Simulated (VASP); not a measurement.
# Al(110)-(2x1)-Sn surface alloy in VASP, part 3 of 3

How does Al(110)-(2x1)-Sn surface alloy behave as a surface?

VASP 6.6.1; LDA; plane waves and PAW (Al, Sn).

So far. Step 2 (Relaxing the slab): The run ended after 13 ionic steps, 0.243 eV below its first step, once the forces on the free atoms met EDIFFG = -0.03. Step 3 (Vacuum level and density of states): The vacuum level lies 4.21 eV above the Fermi level at the upper face; both faces agree, as the slab has next to no dipole.

## 4. Tunnelling image, filled states within 1 eV

A partial density over this window, at constant height above the top atom, is the Tersoff-Hamann picture of a tunnelling image.

Contents of INCAR:

```
SYSTEM = Al9Sn
PREC = Normal
ENCUT = 300
EDIFF = 1E-05
NELM = 120
ISMEAR = -1
SIGMA = 0.1
LREAL = .FALSE.
ALGO = Fast
GGA = CA
NBANDS = 40
LWAVE = .FALSE.
LCHARG = .FALSE.
ISTART = 1
LPARD = .TRUE.
NBMOD = -3
EINT = -1 0
LSEPB = .FALSE.
LSEPK = .FALSE.
```

Contents of POSCAR:

```
Al9Sn
1.0
    4.0500000000      0.0000000000      0.0000000000
    0.0000000000      5.7275649276      0.0000000000
    0.0000000000      0.0000000000     23.3155649276
Al Sn
9 1
Direct
    0.0000000000      0.0000000000      0.3703003166
    0.0000000000      0.5000000000      0.3748871073
    0.5000000000      0.2474456446      0.4282161536
    0.5000000000      0.7525543554      0.4282161536
    0.0000000000      0.0000000000      0.4864285563
    0.0000000000      0.5000000000      0.4923703578
    0.5000000000      0.2463005886      0.5478273257
    0.5000000000      0.7536994114      0.5478273257
    0.0000000000      0.0000000000      0.6027476612
    0.0000000000      0.5000000000      0.6203022242
```

Contents of KPOINTS:

```
Automatic mesh
0
Gamma
7 5 1
0 0 0
```

PAW data sets: Al and Sn (LDA family, release 64).

The run starts from files that an earlier step left in the folder.

The run is started by

```bash
> mpirun -np 4 vasp_std
```

Log:

```text
[banner, memory and clock lines left out]
running    4 mpi-ranks, on    1 nodes
 distrk:  each k-point on    4 cores,    1 groups
 distr:  one band on    1 cores,    4 groups

 POSCAR found type information on POSCAR AlSn
 POSCAR found :  2 types and      10 ions
 LDA part: xc-table for (Slater(with rela. corr.)+CA(PZ))
 , standard interpolation
 found WAVECAR, reading the header
 POSCAR, INCAR and KPOINTS ok, starting setup
 FFT: planning ... GRIDC
 FFT: planning ... GRID_SOFT
 FFT: planning ... GRID
 reading WAVECAR
 the WAVECAR file was read successfully
Calculating partial charge density.
NDMOD =  -3
Energy range w.r.t. Fermi energy from INCAR:   -1.000   0.000
Efermi =   -0.371
No KPOINTS given: use all of them.

*****************************************************
* Parameters from pardens
*****************************************************

NBMOD is set to  -3
Selected energy range (EINT)   -1.3711  -0.3711
Selected all k-points to calculate charge density.
k-point no.    1; bands inside the range    0

k-point no.    2; bands inside the range    1
  14
k-point no.    3; bands inside the range    2
  16  17
k-point no.    4; bands inside the range    2
  17  18
k-point no.    5; bands inside the range    4
  13  14  15  16
k-point no.    6; bands inside the range    2
  14  15
k-point no.    7; bands inside the range    2
  15  16
k-point no.    8; bands inside the range    1
  16
k-point no.    9; bands inside the range    4
  12  13  14  15
k-point no.   10; bands inside the range    2
  14  15
k-point no.   11; bands inside the range    1
  15
k-point no.   12; bands inside the range    2
  14  15
Finished calculating partial charge density.
VASP will stop now.
```

The job ended after 2.4 s (4 MPI ranks of Intel Xeon Platinum 8259CL at 2.50GHz (Skylake/Cascade Lake), shared host).

From OUTCAR (step 4):

```text
The static configuration has the point symmetry C_2v.

 Found     12 irreducible k-points:

   NELECT =      31.0000    total number of electrons

[... 8 parts as in an earlier step ...]
```

Local density of states in the window along a and b. Constant height, 2.5 Å above the top atom.

Ten even steps from '0' (0.30 × 1e-3 e/Å³) to '9' (1.35 × 1e-3 e/Å³), each cell a mean:
```
333332221111000000000000011112223333
333322221110000000000000001112222333
333222221110000000000000001112222233
333222221110000000000000001112222233
333322221111000000000000011112222333
443333322211100000000000111222333334
555444333221111000000011112233344455
666655444332211111011111223344455666
887776654433221111111112233445667778
999887765543322211111222334556778899
999988766544322211111222344566788999
999988766543322211111222334566788999
888877665443322111111122334456677888
777666554332221111111112223345566677
555554443322111100000111122334445555
444443332221110000000001112223334444
333332222111000000000000011122223333
333222221111000000000000011112222233
333222211110000000000000001111222233
333222221110000000000000001112222233
333322221111000000000000011112222333
333332221111000000000000011112223333
```
Columns: along a (fractional) from 0 to 0.972; rows upwards: along b (fractional) from 0 to 0.979.

Partial charge density in the cb plane at fractional x = 0.000, with atoms of Al and Sn within 0.2 Å of it. It is the smooth field of the valence electrons, not physical close to the nuclei.

Ten even steps from '0' (-1.91 × 1e-2 Å⁻³) to '9' (4.65 × 1e-2 Å⁻³), each cell a mean:
```
33468744566664346665544897533322222222222222
33457765555555566655557886433322222222222222
33345665544455665544556765433322222222222222
33345665444445555444455555433322222222222222
33346766544455555444555665433332222222222222
33457875555555555555665567643332222222222222
33468953456665334556751147753332222222222222
33469843456665334566740047753332222222222222
33458965555565445556653367643332222222222222
33456776555555555445555666543332222222222222
33345665544455555444455555433332222222222222
33345665444455555444456655433322222222222222
33456765555555666555567875433322222222222222
33467754566665456665556897533322222222222222
33468733567764346766533797533322222222222222
```
Columns run along c (16.0 Å, from fractional 0.27 to 0.95 of the cell), rows up along b (5.7 Å). Atoms in or near the plane, at fractional coordinates: Al at (0.37, 0.00), Al at (0.37, 0.50), Al at (0.49, 0.00), Al at (0.49, 0.50), Al at (0.60, 0.00), Sn at (0.62, 0.50).

Shared out to the nearest atoms, the partial charge density (by size) has 88 % on Al; its largest share on one atom is 13 % (Al1), and it takes 8 of the 10 atoms to pass 80 %.

Between its 5th and 95th percentile the partial density varies by a factor of 3.7, which sets the contrast of the image.

## 5. Tunnelling image, empty states within 1 eV

A partial density over this window, at constant height above the top atom, is the Tersoff-Hamann picture of a tunnelling image.

INCAR, as its differences from that of step 4:

```diff
@@ -16,3 +16,3 @@
 NBMOD = -3
-EINT = -1 0
+EINT = 0 1
 LSEPB = .FALSE.
```

POSCAR is that of step 4.

KPOINTS is that of step 4.

The run starts from files that an earlier step left in the folder.

The run is started by

```bash
> mpirun -np 4 vasp_std
```

Log:

```text
[banner, memory and clock lines left out]
 POSCAR found type information on POSCAR AlSn
 POSCAR found :  2 types and      10 ions
 LDA part: xc-table for (Slater(with rela. corr.)+CA(PZ))
 , standard interpolation
 found WAVECAR, reading the header
 POSCAR, INCAR and KPOINTS ok, starting setup
 FFT: planning ... GRIDC
 FFT: planning ... GRID_SOFT
 FFT: planning ... GRID
 reading WAVECAR
 the WAVECAR file was read successfully
Calculating partial charge density.
NDMOD =  -3
Energy range w.r.t. Fermi energy from INCAR:    0.000   1.000
Efermi =   -0.371
No KPOINTS given: use all of them.

NBMOD is set to  -3
Selected energy range (EINT)   -0.3711   0.6289
Selected all k-points to calculate charge density.
k-point no.    1; bands inside the range    2
  15  16
k-point no.    2; bands inside the range    4
  15  16  17  18
k-point no.    3; bands inside the range    2
  18  19
k-point no.    4; bands inside the range    2
  19  20
k-point no.    5; bands inside the range    1
  17
k-point no.    6; bands inside the range    3
  16  17  18
k-point no.    7; bands inside the range    3
  17  18  19
k-point no.    8; bands inside the range    4
  17  18  19  20
k-point no.    9; bands inside the range    4
  16  17  18  19
k-point no.   10; bands inside the range    2
  16  17
k-point no.   11; bands inside the range    2
  16  17
k-point no.   12; bands inside the range    3
  16  17  18
Finished calculating partial charge density.
VASP will stop now.

[... 2 parts as in an earlier step ...]
```

Wall time 2.4 s (4 MPI ranks).

Parts of OUTCAR (step 5):

```text
   NELECT =      31.0000    total number of electrons

[... 8 parts as in an earlier step ...]

[... 2 further parts left out ...]
```

Local density of states in the window along a and b. Constant height, 2.5 Å above the top atom.

Ten even steps from '0' (0.64 × 1e-3 e/Å³) to '9' (2.65 × 1e-3 e/Å³), each cell a mean:
```
222222211110000000000000001111222222
222222111110000000000000001111122222
222222111100000000000000000111122222
222222111100000000000000000111122222
222222211110000000000000001111222222
333332222111100000000000111122223333
444443332221111000000011112223334444
666555443322211111011111222334455566
877776654433221111111112233445667777
999887765543322211111222334556778899
999988766544332221112223344566788999
999988766544322211111222344566788999
888877665443322111111122334456677888
777666544332221111111112223344566677
555544433322111100000111122333444555
444333322211110000000001111222333344
333222221111000000000000011112222233
222222111110000000000000001111122222
222222111100000000000000000111122222
222222111110000000000000001111122222
222222211110000000000000001111222222
222222211110000000000000001111222222
```
Columns: along a (fractional) from 0 to 0.972; rows upwards: along b (fractional) from 0 to 0.979.

Partial charge density in the cb plane at fractional x = 0.000, with atoms of Al and Sn within 0.2 Å of it. It is the smooth field of the valence electrons, not physical close to the nuclei.

Ten even steps from '0' (-0.029 Å⁻³) to '9' (0.059 Å⁻³), each cell a mean:
```
34579744566765456777644797543333333333333333
34467765666667777667766776543333333333333333
33456655555567886556666655443333333333333333
33445555555557887555665555443333333333333333
33456655566567897555665565543333333333333333
34467865677667787656765567654333333333333333
34579954688876446656751158854333333333333333
34579953589875335656750048864333333333333333
34568865688776667656763368754333333333333333
33456765666667897655665666544333333333333333
33455555555557887555665555443333333333333333
33445555555567886555666555443333333333333333
33456765566667887666766765443333333333333333
34568855666666566677755786543333333333333333
34579733567764346778633797543333333333333333
```
Columns run along c (16.0 Å, from fractional 0.27 to 0.95 of the cell), rows up along b (5.7 Å). Atoms in or near the plane, at fractional coordinates: Al at (0.37, 0.00), Al at (0.37, 0.50), Al at (0.49, 0.00), Al at (0.49, 0.50), Al at (0.60, 0.00), Sn at (0.62, 0.50).

Shared out to the nearest atoms, the partial charge density (by size) has 88 % on Al; its largest share on one atom is 12 % (Sn10), and it takes 8 of the 10 atoms to pass 80 %.

Between its 5th and 95th percentile the partial density varies by a factor of 3.4, which sets the contrast of the image.

## 6. Putting the energies together

This step: slab, LDA; plane waves and PAW (VASP 6.6.1).

This step runs nothing: it gathers the runs above.

## 7. Slab, other settings: EDIFF = 1e-08

This step: LDA; plane waves and PAW (Al, Sn) (VASP 6.6.1).

The run is repeated with some settings moved, to see what they change.

Contents of INCAR:

```
SYSTEM = Al9Sn
PREC = Normal
ENCUT = 300
EDIFF = 1E-08
NELM = 120
ISMEAR = -1
SIGMA = 0.1
LREAL = .FALSE.
ALGO = Fast
GGA = CA
NBANDS = 25
LORBIT = 11
LWAVE = .FALSE.
LCHARG = .FALSE.
KPAR = 4
IDIPOL = 3
LDIPOL = .TRUE.
DIPOL = 0.5 0.5 0.49
LVHAR = .TRUE.
LVACPOTAV = .TRUE.
```

POSCAR is that of step 5.

KPOINTS is that of step 5.

The run is started by

```bash
> mpirun -np 4 vasp_std
```

Log:

```text
[... set-up lines as in an earlier step ...]
 entering main loop
       N       E                     dE             d eps       ncg     rms          rms(c)
DAV:   1     0.865200941689E+02    0.86520E+02   -0.67871E+03   600   0.551E+02
DAV:   2    -0.352105877273E+02   -0.12173E+03   -0.11522E+03   870   0.128E+02
DAV:   3    -0.411598827958E+02   -0.59493E+01   -0.57668E+01   756   0.297E+01
DAV:   4    -0.413891724476E+02   -0.22929E+00   -0.22887E+00  1047   0.692E+00
DAV:   5    -0.413931895291E+02   -0.40171E-02   -0.40160E-02   976   0.805E-01    0.536E+00
RMM:   6    -0.395416711956E+02    0.18515E+01   -0.48536E+00   632   0.355E+00    0.298E+00
RMM:   7    -0.397193787533E+02   -0.17771E+00   -0.81043E-01   741   0.236E+00    0.216E+00
RMM:   8    -0.392442870197E+02    0.47509E+00   -0.34322E-01   770   0.138E+00    0.111E+00
RMM:   9    -0.391676724613E+02    0.76615E-01   -0.11562E-01   694   0.102E+00    0.304E-01
RMM:  10    -0.391638329496E+02    0.38395E-02   -0.35471E-02   802   0.584E-01    0.176E-01
RMM:  11    -0.391650449814E+02   -0.12120E-02   -0.53023E-03   766   0.292E-01    0.652E-02
RMM:  12    -0.391664890718E+02   -0.14441E-02   -0.25267E-03   731   0.185E-01    0.335E-02
RMM:  13    -0.391679311603E+02   -0.14421E-02   -0.11685E-03   828   0.115E-01    0.217E-02
RMM:  14    -0.391688170421E+02   -0.88588E-03   -0.26503E-04   784   0.524E-02    0.129E-02
RMM:  15    -0.391693780493E+02   -0.56101E-03   -0.89071E-05   787   0.313E-02    0.819E-03
RMM:  16    -0.391696865635E+02   -0.30851E-03   -0.48882E-05   810   0.190E-02    0.543E-03
RMM:  17    -0.391698261997E+02   -0.13964E-03   -0.17844E-05   758   0.113E-02    0.276E-03
RMM:  18    -0.391698492548E+02   -0.23055E-04   -0.49671E-06   818   0.665E-03    0.250E-03
RMM:  19    -0.391698610543E+02   -0.11799E-04   -0.22374E-06   793   0.372E-03    0.118E-03
RMM:  20    -0.391698670709E+02   -0.60167E-05   -0.72731E-07   721   0.225E-03    0.463E-04
RMM:  21    -0.391698771008E+02   -0.10030E-04   -0.57046E-07   707   0.165E-03    0.487E-04
RMM:  22    -0.391698809614E+02   -0.38606E-05   -0.14795E-07   637   0.991E-04    0.382E-04
RMM:  23    -0.391698834793E+02   -0.25179E-05   -0.13885E-07   629   0.784E-04    0.826E-05
RMM:  24    -0.391698838512E+02   -0.37189E-06   -0.14436E-08   542   0.434E-04    0.135E-04
RMM:  25    -0.391698840146E+02   -0.16345E-06   -0.71862E-09   482   0.299E-04    0.127E-04
RMM:  26    -0.391698840404E+02   -0.25725E-07   -0.17784E-09   377   0.204E-04    0.101E-04
RMM:  27    -0.391698840705E+02   -0.30136E-07   -0.12421E-09   351   0.166E-04    0.179E-05
RMM:  28    -0.391698840751E+02   -0.45762E-08   -0.30921E-10   265   0.136E-04
 [... a notice as in an earlier step ...]

   1 F= -.39169884E+02 E0= -.39089123E+02  d E =-.161522E+00
```

The job ended after 23 s (4 MPI ranks; peak memory 0.81 GiB; 88 s of CPU time).

Parts of OUTCAR (step 7):

```text
   NELECT =      31.0000    total number of electrons

 dipolmoment           0.000000      0.000000      0.001215 electrons x Angstroem

 E-fermi :  -0.3711

 k-point     1 :       0.0000    0.0000    0.0000
  band No.  band energies     occupation
    ...
     10      -2.8407      2.00000
     11      -2.3230      2.00000
     12      -1.6195      1.99999
     13      -1.4379      1.99995
     14      -1.3906      1.99993
     15      -0.0408      0.07096
     16       0.2653      0.00344
     17       0.8201      0.00001
     18       0.9771      0.00000
     19       1.1511      0.00000
    ...

  Total       -3.3851812     -3.3013347     -0.1639621      0.0000000      0.0000000      0.0000000
  in kB      -10.0281660     -9.7797816     -0.4857168      0.0000000      0.0000000      0.0000000
  external PRESSURE =      -6.7645548 kB  Pullay stress =       0.0000000 kB

 POSITION                                       TOTAL-FORCE (eV/Angst)
 -----------------------------------------------------------------------------------
      0.00000      0.00000      8.63376        -0.000000      0.000000      0.012916
      0.00000      2.86378      8.74070        -0.000000      0.000000     -0.004814
      2.02500      1.41726      9.98410        -0.000000      0.010782     -0.004618
      2.02500      4.31030      9.98410         0.000000     -0.010782     -0.004618
      0.00000      0.00000     11.34136        -0.000000      0.000000      0.021133
      0.00000      2.86378     11.47989        -0.000000      0.000000     -0.013649
      2.02500      1.41070     12.77290        -0.000000     -0.009070      0.000625
      2.02500      4.31686     12.77290         0.000000      0.009070      0.000625
      0.00000      0.00000     14.05340        -0.000000      0.000000     -0.005084
      0.00000      2.86378     14.46270        -0.000000      0.000000     -0.002516
 -----------------------------------------------------------------------------------
    total drift:                               -0.000000     -0.000000      0.000646

  FREE ENERGIE OF THE ION-ELECTRON SYSTEM (eV)
  ---------------------------------------------------
  free  energy   TOTEN  =       -39.1698840751 eV

  energy  without entropy=      -39.0083621412  energy(sigma->0) =      -39.08912311

 vacuum level on the upper side and lower side of the slab         3.836         3.827

[... 9 parts as in an earlier step ...]

[... 8 further parts left out ...]
```

Numbers from this step:

```
electronic cycles                          : 28
dipole moment                              : 0, 0, 0.001215 e·Å
vacuum levels                              : 3.836, 3.827 eV
work functions of the upper and lower face : 4.207, 4.198 eV
```

Settings moved on purpose: EDIFF = 1E-08.

Against the run that it repeats, NBANDS also differs.

The two runs compared:

```tsv
quantity	this run	the run it repeats	difference
energy at zero smearing (eV)	-39.089	-39.089	-1.8e-7
free energy (TOTEN) (eV)	-39.170	-39.170	-1.2e-7
electronic cycles	28	24	4
```

The energy stays within 0.1 meV an atom.

## 8. What came out

* work function of the clean slab: 4.21 eV

**Reading.** The work function is 4.21 eV at both faces. The atom that ends on top (Sn) moved inwards by 0.35 Å, counted from the mean of all atoms. The cell in the plane was kept as given and was not relaxed here.

[Lines on the potential files, build, host, timing and source positions are cut from VASP's logs without a mark.]

[Logs are printed without paths, hosts, clocks, repeated set-up lines and the standing remarks that a program may print on its own settings, such as how far it seeks lower states.]

[Hosts, paths, dates, database ids (printed as entryN), source tags and the programs' standing remarks are cut or masked in the printed files.]

[Runs that stopped without an error message from VASP are left out.]

[In band tables of VASP the shares of atoms and orbitals are scaled to a sum of 1 inside the atoms' spheres.]
